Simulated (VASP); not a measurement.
Computed with PBE GGA, VASP's PBE PAW potentials (set 64) (plane waves; VASP 6.6.1).

The input files of a VASP run:

INCAR:
```
! general
SYSTEM   =  Rb2Te
PREC     =  Accurate
ENCUT    =  400   ! plane-wave cut-off (eV)
LREAL    =  .FALSE.   ! projection in real space or not
LASPH    =  .TRUE.
ICHARG   =  11   ! fixed density

! electronic loop
EDIFF    =  1E-6   ! SCF stop (eV)
NELM     =  100
ALGO     =  Normal   ! blocked Davidson
LMAXMIX  =  4   ! l cut-off of mixed one-centre charges

! smearing
ISMEAR   =  0
SIGMA    =  0.05   ! width (eV)

! functional
GGA      =  PE   ! PBE

! output
LWAVE    =  .FALSE.
LCHARG   =  .FALSE.
```

**KPOINTS**
```
k-points along high-symmetry lines
15
Line-mode
Reciprocal
  0.000000   0.000000   0.000000 ! GAMMA
  0.500000   0.000000   0.500000 ! X

  0.500000   0.000000   0.500000 ! X
  0.625000   0.250000   0.625000 ! U

  0.375000   0.375000   0.750000 ! K
  0.000000   0.000000   0.000000 ! GAMMA

  0.000000   0.000000   0.000000 ! GAMMA
  0.500000   0.500000   0.500000 ! L

  0.500000   0.500000   0.500000 ! L
  0.500000   0.250000   0.750000 ! W

  0.500000   0.250000   0.750000 ! W
  0.500000   0.000000   0.500000 ! X
```

File POSCAR:
```
Rb2Te
1.0
  0.0000000000   4.2983951422   4.2983951422
  4.2983951422   0.0000000000   4.2983951422
  4.2983951422   4.2983951422   0.0000000000
Rb Te
2 1
direct
  0.2500000000   0.2500000000   0.2500000000
  0.7500000000   0.7500000000   0.7500000000
  1.0000000000   0.0000000000   1.0000000000
```

POTCAR, in this order: Rb_sv Te (PBE.64 set). Program: vasp_std. Read from the step before: CHGCAR.

The resulting files:

File OSZICAR:
```
       N       E                     dE             d eps       ncg     rms          rms(c)
DAV:   1     0.127536894778E+03    0.12754E+03   -0.86204E+03  2880   0.962E+02
DAV:   2     0.459626980323E+01   -0.12294E+03   -0.12149E+03  3232   0.212E+02
DAV:   3    -0.736875637105E+01   -0.11965E+02   -0.11849E+02  4928   0.629E+01
DAV:   4    -0.797711564134E+01   -0.60836E+00   -0.60821E+00  4400   0.110E+01
DAV:   5    -0.798796780328E+01   -0.10852E-01   -0.10852E-01  4544   0.137E+00
DAV:   6    -0.798830735948E+01   -0.33956E-03   -0.33956E-03  4192   0.169E-01
DAV:   7    -0.798831070578E+01   -0.33463E-05   -0.33463E-05  4632   0.208E-02
DAV:   8    -0.798831077268E+01   -0.66901E-07   -0.66891E-07  3504   0.274E-03
   1 F= -.79883108E+01 E0= -.79883108E+01  d E =-.186530E-16
```

File OUTCAR:
```
 val. band max:       -0.0898686333   @ k =   0.5000   0.0000   0.5000

 cond. band min:       1.7972858571   @ k =   0.0000   0.0000   0.0000



 k-point     1 :       0.0000    0.0000    0.0000
  band No.  band energies     occupation
      1     -26.5792      2.00000
      2     -26.5451      2.00000
      3     -10.7650      2.00000
      4     -10.7650      2.00000
      5     -10.7650      2.00000
      6     -10.5973      2.00000
      7     -10.5973      2.00000
      8     -10.5973      2.00000
      9      -8.6034      2.00000
     10      -0.2771      2.00000
     11      -0.2771      2.00000
     12      -0.2771      2.00000
     13       1.7973      0.00000
     14       4.2938      0.00000
     15       4.2938      0.00000
     16       6.2463      0.00000

 k-point     2 :       0.0357    0.0000    0.0357
  band No.  band energies     occupation
      1     -26.5791      2.00000
      2     -26.5452      2.00000
      3     -10.7655      2.00000
      4     -10.7655      2.00000
      5     -10.7623      2.00000
      6     -10.6020      2.00000
      7     -10.5969      2.00000
      8     -10.5969      2.00000
      9      -8.6002      2.00000
     10      -0.2913      2.00000
     11      -0.2746      2.00000
     12      -0.2746      2.00000
     13       1.8315      0.00000
     14       4.2895      0.00000
     15       4.3019      0.00000
     16       6.2324      0.00000

 k-point     3 :       0.0714    0.0000    0.0714
  band No.  band energies     occupation
      1     -26.5787      2.00000
      2     -26.5457      2.00000
      3     -10.7672      2.00000
      4     -10.7672      2.00000
      5     -10.7546      2.00000
      6     -10.6158      2.00000
      7     -10.5959      2.00000
      8     -10.5959      2.00000
      9      -8.5910      2.00000
     10      -0.3310      2.00000
     11      -0.2673      2.00000
     12      -0.2673      2.00000
     13       1.9305      0.00000
     14       4.2735      0.00000
...
```

The density is held fixed in this step, so its total energy and stress have no physical meaning. Unless said otherwise, spin-orbit coupling is left out, though it shifts the bands of the heavy elements here.

The structure comes from a computed database's Rb2Te entry (Fm-3m); how it stands against other phases isn't given here. It was relaxed first.
